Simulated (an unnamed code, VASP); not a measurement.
## Si3F4: VASP beside the unnamed code

The input INCAR:

```
SYSTEM = Si3F4
ALGO = Normal
EDIFF = 1E-6
ENCUT = 520
GGA = PE
ISIF = 2
ISMEAR = 0
LASPH = .True.
LCHARG = .False.
LREAL = .False.
LWAVE = .False.
NBANDS = 29
NELM = 100
PREC = Accurate
SIGMA = 0.1
```

Contents of KPOINTS:

```
k-points
0
Gamma
  4 4 4
  0 0 0
```

POSCAR

```
Si3F4
1.0
    0.0000000000      3.7141017400      3.7141017400
    3.7141017400      0.0000000000      3.7141017400
    3.7141017400      3.7141017400      0.0000000000
Si F
3 4
Direct
    0.7500000000      0.7500000000      0.7500000000
    0.0000000000      0.0000000000      0.0000000000
    0.5000000000      0.5000000000      0.5000000000
    0.2016145000      0.2016145000      0.2016145000
    0.2016145000      0.2016145000      0.3951565000
    0.2016145000      0.3951565000      0.2016145000
    0.3951565000      0.2016145000      0.2016145000
```

Input for the unnamed code:

```yaml
crystal:
  lattice:
    - [0.0, 3.71410174, 3.71410174]
    - [3.71410174, 0.0, 3.71410174]
    - [3.71410174, 3.71410174, 0.0]
  atoms:
    - { symbol: Si, position: [0.75, 0.75, 0.75] }
    - { symbol: Si, position: [0.0, 0.0, 0.0] }
    - { symbol: Si, position: [0.5, 0.5, 0.5] }
    - { symbol: F, position: [0.2016145, 0.2016145, 0.2016145] }
    - { symbol: F, position: [0.2016145, 0.2016145, 0.3951565] }
    - { symbol: F, position: [0.2016145, 0.3951565, 0.2016145] }
    - { symbol: F, position: [0.3951565, 0.2016145, 0.2016145] }
basis:
  ecutwfc: 420
kpoints:
  mp_grid: { grid: [4, 4, 4] }
hamiltonian:
  xc: pbe
scf:
  occupations: { method: gaussian, width: 0.1 }
  lower_state_search: "off"
output:
  forces: true
  stress: true
  eigenvalues: true
```

Alike in both runs: task single point; functional PBE; k mesh 4 × 4 × 4; occupations gaussian, width 0.1 eV; no spin polarisation.

|  | VASP | unnamed code |
| --- | --- | --- |
| version | VASP 6.6.1 | unnamed code |
| potentials or method | VASP PAW PBE potentials, release 64 (Si, F) | scalar-relativistic, plane waves, PAW |
| plane-wave cutoff (eV) | 520 | 420 |
| valence electrons in the cell | 40 | 40 |

```tsv
	VASP	unnamed code	unnamed code less VASP
gap on the k mesh at the Fermi level (eV)	none	none	-
rms of the force components (eV/Å)	97.424	80.168	-17.2568
```

Atom by atom the forces differ by 17.257 eV/Å (rms over components). A gap of «none» marks a metal or a gap that the smearing closes.

Caveats: the k mesh is coarse (spacing up to 0.37 Å⁻¹), so the values aren't converged; the standard files for N, O and F lose accuracy on very short bonds; forces of over 1 eV/Å show positions far from the minimum, so gaps and moduli don't describe the material at rest.

How long it took:

|  | VASP | unnamed code |
| --- | --- | --- |
| wall time | not given | 2.4 s |
| run on | 1 core | 1 thread |
| processor | Intel Xeon 6975P-C (Granite Rapids) | Intel Xeon Platinum 8488C (Sapphire Rapids) |
| launch command | `mpirun -np 1 vasp_std > vasp.out` | `dft run input.yaml --threads 1 --pin off --max-ram 2560MiB --backend cpu --events-out ev --progress --plain --runs-dir out` |

Each time is that of a single run on a shared host, so it is rough. A time includes anything else that the run computed. The unnamed code was a development build.
